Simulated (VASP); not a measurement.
Computed with PBE GGA, VASP's PBE PAW potentials (set 64) (plane waves; VASP).

Input for VASP

POSCAR:
```
AuAl2(110) slab
1
    4.2825520718    -0.0000000000    -0.0000000000
   -0.0000000000     6.0564427748     0.0000000000
    0.0000000000     0.0000000000    27.9887621429
Al Au
12 6
Direct
  0.5000000000   0.2500000000   0.3087380000
  0.0000000000   0.2500000000   0.3852430000
  0.0000000000   0.7500000000   0.3852430000
  0.5000000000   0.7500000000   0.3087380000
  0.5000000000   0.2500000000   0.4617480000
  0.0000000000   0.2500000000   0.5382520000
  0.0000000000   0.7500000000   0.5382520000
  0.5000000000   0.7500000000   0.4617480000
  0.5000000000   0.2500000000   0.6147570000
  0.0000000000   0.2500000000   0.6912620000
  0.0000000000   0.7500000000   0.6912620000
  0.5000000000   0.7500000000   0.6147570000
  0.0000000000   0.0000000000   0.3087380000
  0.5000000000   0.5000000000   0.3852430000
  0.0000000000   0.0000000000   0.4617480000
  0.5000000000   0.5000000000   0.5382520000
  0.0000000000   0.0000000000   0.6147570000
  0.5000000000   0.5000000000   0.6912620000
```

File KPOINTS:
```
Automatic mesh
0
G
  7 5 1
0 0 0
```

**INCAR**
```
! general
SYSTEM   =  AuAl2(110) slab
PREC     =  Normal
ENCUT    =  400   ! plane-wave cut-off (eV)
LREAL    =  Auto   ! projection in real space or not
LASPH    =  .TRUE.   ! aspherical one-centre terms

! electronic loop
EDIFF    =  1E-5   ! SCF stop (eV)
NELM     =  100   ! most electronic steps
NELMIN   =  4
ALGO     =  Normal
LMAXMIX  =  6   ! l cut-off of mixed one-centre charges

! smearing
ISMEAR   =  1   ! Methfessel-Paxton
SIGMA    =  0.1   ! width (eV)

! functional
GGA      =  PE   ! PBE

! ions
IBRION   =  2   ! conjugate gradients
NSW      =  50   ! most ionic steps
ISIF     =  2   ! forces and stress, cell fixed
EDIFFG   =  -0.03   ! ionic stop

! output
LWAVE    =  .TRUE.
LCHARG   =  .FALSE.

! other
LDIPOL   =  .TRUE.
IDIPOL   =  3
DIPOL    =  0.5 0.5 0.5
```

POTCAR, in this order: Al Au (PBE.64 set). Program: vasp_std.

Output of the run:

OSZICAR:
```
       N       E                     dE             d eps       ncg     rms          rms(c)
DAV:   1     0.527377796018E+03    0.52738E+03   -0.33576E+04  1464   0.108E+03
DAV:   2    -0.278772919641E+02   -0.55526E+03   -0.53266E+03  1881   0.218E+02
DAV:   3    -0.739028687658E+02   -0.46026E+02   -0.45084E+02  1776   0.601E+01
DAV:   4    -0.754860520659E+02   -0.15832E+01   -0.15744E+01  1928   0.116E+01
DAV:   5    -0.755383338662E+02   -0.52282E-01   -0.52226E-01  2030   0.217E+00    0.206E+01
DAV:   6    -0.690356798527E+02    0.65027E+01   -0.48767E+01  1654   0.325E+01    0.938E+00
DAV:   7    -0.686368445567E+02    0.39884E+00   -0.37235E+00  1654   0.106E+01    0.504E+00
DAV:   8    -0.685472616544E+02    0.89583E-01   -0.12533E+00  1610   0.502E+00    0.137E+00
DAV:   9    -0.684572420648E+02    0.90020E-01   -0.47856E-01  1634   0.384E+00    0.767E-01
DAV:  10    -0.684567034428E+02    0.53862E-03   -0.11169E-01  1787   0.170E+00    0.697E-01
DAV:  11    -0.684570465842E+02   -0.34314E-03   -0.82848E-03  1867   0.307E-01    0.675E-01
DAV:  12    -0.684561314774E+02    0.91511E-03   -0.19036E-03  1808   0.289E-01    0.558E-01
DAV:  13    -0.684548069172E+02    0.13246E-02   -0.12273E-02  1606   0.471E-01    0.327E-01
DAV:  14    -0.684547200681E+02    0.86849E-04   -0.15278E-03  1728   0.215E-01    0.166E-01
DAV:  15    -0.684546836104E+02    0.36458E-04   -0.15216E-04  1827   0.512E-02    0.150E-01
DAV:  16    -0.684546282774E+02    0.55333E-04   -0.45853E-04  1611   0.111E-01    0.590E-02
DAV:  17    -0.684547700973E+02   -0.14182E-03   -0.44984E-04  1643   0.111E-01    0.304E-02
DAV:  18    -0.684548903049E+02   -0.12021E-03   -0.42958E-05  1300   0.230E-02    0.324E-02
DAV:  19    -0.684549588115E+02   -0.68507E-04   -0.21606E-05  1100   0.208E-02    0.224E-02
DAV:  20    -0.684549921491E+02   -0.33338E-04   -0.34331E-05  1343   0.291E-02    0.105E-02
DAV:  21    -0.684550127618E+02   -0.20613E-04   -0.57838E-06  1029   0.113E-02    0.600E-03
DAV:  22    -0.684550158271E+02   -0.30653E-05   -0.11613E-06   882   0.505E-03
   1 F= -.68455016E+02 E0= -.68454096E+02  d E =-.684550E+02
       N       E                     dE             d eps       ncg     rms          rms(c)
DAV:   1    -0.684594169887E+02   -0.44042E-02   -0.10024E+00  1494   0.310E+00    0.905E-02
DAV:   2    -0.684604610817E+02   -0.10441E-02   -0.11809E-02  1760   0.487E-01    0.783E-02
DAV:   3    -0.684603820137E+02    0.79068E-04   -0.40715E-04  1769   0.835E-02    0.574E-02
DAV:   4    -0.684603072968E+02    0.74717E-04   -0.26255E-04  1651   0.649E-02    0.154E-02
DAV:   5    -0.684603033371E+02    0.39597E-05   -0.55811E-05  1382   0.379E-02
   2 F= -.68460303E+02 E0= -.68459533E+02  d E =-.528751E-02
       N       E                     dE             d eps       ncg     rms          rms(c)
DAV:   1    -0.684604361503E+02   -0.12885E-03   -0.53823E+00  1474   0.718E+00    0.210E-01
DAV:   2    -0.684661201507E+02   -0.56840E-02   -0.63896E-02  1760   0.113E+00    0.180E-01
DAV:   3    -0.684656932544E+02    0.42690E-03   -0.22153E-03  1777   0.195E-01    0.132E-01
DAV:   4    -0.684652713048E+02    0.42195E-03   -0.13871E-03  1659   0.148E-01    0.347E-02
DAV:   5    -0.684652421144E+02    0.29190E-04   -0.30162E-04  1651   0.866E-02    0.178E-02
DAV:   6    -0.684652393289E+02    0.27855E-05   -0.42794E-05  1473   0.284E-02
   3 F= -.68465239E+02 E0= -.68464853E+02  d E =-.102235E-01
       N       E                     dE             d eps       ncg     rms          rms(c)
DAV:   1    -0.684676512325E+02   -0.24091E-02   -0.26872E-01  1489   0.172E+00    0.776E-02
DAV:   2    -0.684678952237E+02   -0.24399E-03   -0.39071E-03  1736   0.281E-01    0.539E-02
DAV:   3    -0.684678534251E+02    0.41799E-04   -0.20137E-04  1787   0.817E-02    0.303E-02
DAV:   4    -0.684678420330E+02    0.11392E-04   -0.10196E-04  1670   0.386E-02    0.987E-03
DAV:   5    -0.684678410329E+02    0.10001E-05   -0.18535E-05  1139   0.168E-02
   4 F= -.68467841E+02 E0= -.68467519E+02  d E =-.260170E-02
       N       E                     dE             d eps       ncg     rms          rms(c)
DAV:   1    -0.684692043403E+02   -0.13623E-02   -0.10674E+00  1464   0.343E+00    0.152E-01
DAV:   2    -0.684702042576E+02   -0.99992E-03   -0.15268E-02  1736   0.551E-01    0.107E-01
DAV:   3    -0.684700380311E+02    0.16623E-03   -0.74392E-04  1811   0.152E-01    0.593E-02
DAV:   4    -0.684699971025E+02    0.40929E-04   -0.34981E-04  1670   0.735E-02    0.197E-02
DAV:   5    -0.684699920552E+02    0.50473E-05   -0.69545E-05  1379   0.334E-02
   5 F= -.68469992E+02 E0= -.68469666E+02  d E =-.475273E-02
```

File OUTCAR:
```
------------------------ aborting loop because EDIFF is reached ----------------------------------------
  FORCE on cell =-STRESS in cart. coord.  units (eV):
  Direction    XX          YY          ZZ          XY          YZ          ZX
  --------------------------------------------------------------------------------------
  Total       -5.7047015     -3.9788309      0.2245743      0.0000000      0.0000000      0.0000000
  in kB      -12.5904005     -8.7813666      0.4956404      0.0000000      0.0000000      0.0000000
  external PRESSURE =      -6.9587089 kB  Pullay stress =       0.0000000 kB
  volume of cell :      725.95
      direct lattice vectors                 reciprocal lattice vectors
     4.282552072  0.000000000  0.000000000     0.233505625  0.000000000  0.000000000
     0.000000000  6.056442775  0.000000000     0.000000000  0.165113423  0.000000000
     0.000000000  0.000000000 27.988762143     0.000000000  0.000000000  0.035728625
 POSITION                                       TOTAL-FORCE (eV/Angst)
 -----------------------------------------------------------------------------------
      2.14128      1.54074      8.61720         0.000000      0.011978      0.000169
      0.00000      1.51519     10.78332         0.000000      0.008034     -0.012659
      0.00000      4.54126     10.78332         0.000000     -0.008034     -0.012659
      2.14128      4.51570      8.61720         0.000000     -0.011978      0.000169
      2.14128      1.51350     12.93736         0.000000     -0.001365     -0.009511
      0.00000      1.51472     15.05140        -0.000000      0.001365      0.009511
      0.00000      4.54172     15.05140         0.000000     -0.001365      0.009511
      2.14128      4.54294     12.93736        -0.000000      0.001365     -0.009511
      2.14128      1.51303     17.20544         0.000000     -0.008034      0.012659
      0.00000      1.48748     19.37156         0.000000     -0.011978     -0.000169
      0.00000      4.56896     19.37156         0.000000      0.011978     -0.000169
      2.14128      4.54341     17.20544         0.000000      0.008034      0.012659
      0.00000      0.00000      8.67132         0.000000      0.000000     -0.019260
      2.14128      3.02822     10.80731         0.000000      0.000000      0.007735
      0.00000      0.00000     12.91668         0.000000      0.000000      0.009286
      2.14128      3.02822     15.07208         0.000000      0.000000     -0.009286
      0.00000      0.00000     17.18146         0.000000      0.000000     -0.007735
      2.14128      3.02822     19.31744         0.000000      0.000000      0.019260
 -----------------------------------------------------------------------------------
    total drift:                                0.000000      0.000000      0.000000
  FREE ENERGIE OF THE ION-ELECTRON SYSTEM (eV)
  ---------------------------------------------------
  free  energy   TOTEN  =       -68.4699920552 eV

  energy  without entropy=      -68.4690153205  energy(sigma->0) =      -68.46966648

 reached required accuracy - stopping structural energy minimisation
```
(Selected blocks of OUTCAR.)

File CONTCAR:
```
AuAl2(110) slab
   1.00000000000000
     4.2825520717999996    0.0000000000000000    0.0000000000000000
     0.0000000000000000    6.0564427747999998    0.0000000000000000
     0.0000000000000000    0.0000000000000000   27.9887621429000006
  Al              Au
    12     6
Direct
     0.5000000000000000    0.2543971393611099    0.3078807539659195
     0.0000000000000000    0.2501776836610794    0.3852732377028605
     0.0000000000000000    0.7498223163389207    0.3852732377028605
     0.5000000000000000    0.7456028606388903    0.3078807539659195
     0.5000000000000000    0.2498989979662954    0.4622341130643521
     0.0000000000000000    0.2501010020337046    0.5377658869356480
     0.0000000000000000    0.7498989979662954    0.5377658869356480
     0.5000000000000000    0.7501010020337046    0.4622341130643521
     0.5000000000000000    0.2498223163389206    0.6147267622971395
     0.0000000000000000    0.2456028606388901    0.6921192460340804
     0.0000000000000000    0.7543971393611097    0.6921192460340804
     0.5000000000000000    0.7501776836610794    0.6147267622971395
     0.0000000000000000    0.0000000000000000    0.3098144428964196
     0.5000000000000000    0.5000000000000000    0.3861301874859943
     0.0000000000000000    0.0000000000000000    0.4614951663462686
     0.5000000000000000    0.5000000000000000    0.5385048336537314
     0.0000000000000000    0.0000000000000000    0.6138698125140056
     0.5000000000000000    0.5000000000000000    0.6901855571035803
```

The cell is a thin slab with vacuum, built from AuAl2 (fluorite): (110) face.
